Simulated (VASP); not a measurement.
VASP runs on ZrCl₃ (space group P6_3/mcm) share one base input (LDA (Ceperley-Alder, Perdew-Zunger), plane waves, VASP's LDA PAW potentials (set 64)) and change the settings named in each case.

**POSCAR**
```
ZrCl3
1
    6.5357600000     0.0000000000     0.0000000000
   -3.2678800000     5.6601340000     0.0000000000
    0.0000000000     0.0000000000     6.0486400000
Zr Cl
2 6
Direct
  0.0000000000   0.0000000000   0.5000000000
  0.0000000000   0.0000000000   0.0000000000
  0.6858900000   0.0000000000   0.7500000000
  0.3141100000   0.0000000000   0.2500000000
  0.6858900000   0.6858900000   0.2500000000
  0.3141100000   0.3141100000   0.7500000000
  0.0000000000   0.6858900000   0.7500000000
  0.0000000000   0.3141100000   0.2500000000
```

**KPOINTS**
```
Automatic mesh
0
gamma
  5 5 5
0 0 0
```

INCAR:
```
LMAXMIX = 4   # l cut-off of mixed one-centre charges
ALGO = Normal   # blocked Davidson
LCHARG = .False.
EDIFF = 1E-6   # SCF stop (eV)
LREAL = .False.   # projection in real space or not
SIGMA = 0.1
SYSTEM = ZrCl3
LWAVE = .False.
ENCUT = 300
PREC = Accurate
NELM = 100
ISIF = 2   # forces and stress, cell fixed
ISMEAR = 0
LASPH = .True.
```

POTCAR, in this order: Zr_sv Cl (LDA.64 set). Program: vasp_std.

```tsv
change	E(σ→0) (eV/atom)	pressure (GPa)	largest force (eV/Å)	−TS (eV)
base run	-5.7731	-3.45	0.428	-0.0002
GGA = PS, POTCAR Zr_sv Cl (PBE.64 set)	-5.5357	(withheld)	(withheld)	0.0000
GGA_COMPAT = .FALSE., LNONCOLLINEAR = .TRUE., LSORBIT = .TRUE., MAGMOM = 0.0 0.0 0.0 0.0 0.0 0.0 0.0 0.0 0.0 0.0 0.0 0.0 0.0 0.0 0.0 0.0 0.0 0.0 0.0 0.0 0.0 0.0 0.0 0.0, program vasp_ncl	-5.7924	(withheld)	0.428	-0.0002
KPOINTS 2×2×2 Γ-centred mesh	-5.7064	-3.13	0.363	-0.0599
LDAU = .TRUE., LDAUJ = 0 0, LDAUL = 2 -1, LDAUTYPE = 2, LDAUU = 6.0 0	-4.9170	-0.11	0.169	0.0000
```

Complete the blanks.

- GGA = PS, POTCAR Zr_sv Cl (PBE.64 set), pressure (GPa): -1.74
- GGA = PS, POTCAR Zr_sv Cl (PBE.64 set), largest force (eV/Å): 0.277
- GGA_COMPAT = .FALSE., LNONCOLLINEAR = .TRUE., LSORBIT = .TRUE., MAGMOM = 0.0 0.0 0.0 0.0 0.0 0.0 0.0 0.0 0.0 0.0 0.0 0.0 0.0 0.0 0.0 0.0 0.0 0.0 0.0 0.0 0.0 0.0 0.0 0.0, program vasp_ncl, pressure (GPa): -3.44

Energies of different potentials or functionals have different zeros.  At 300 eV the pressure can carry a Pulay error.

Left out are runs that ran out of time, are held back, or changed the cell or the kind of run, fixed moments of cells without a moment, rows past the twelfth, gaps on odd meshes, pressures of charged cells and columns that move by less than the noise.

The structure comes from a computed database's ZrCl3 entry; how it stands against other phases isn't given here. The cell was not relaxed at this level, forces remain on its atoms. All runs are non-magnetic: Zr³⁺ has one d electron, but no magnetic order was tried, and with U above all a magnetic state may lie lower.
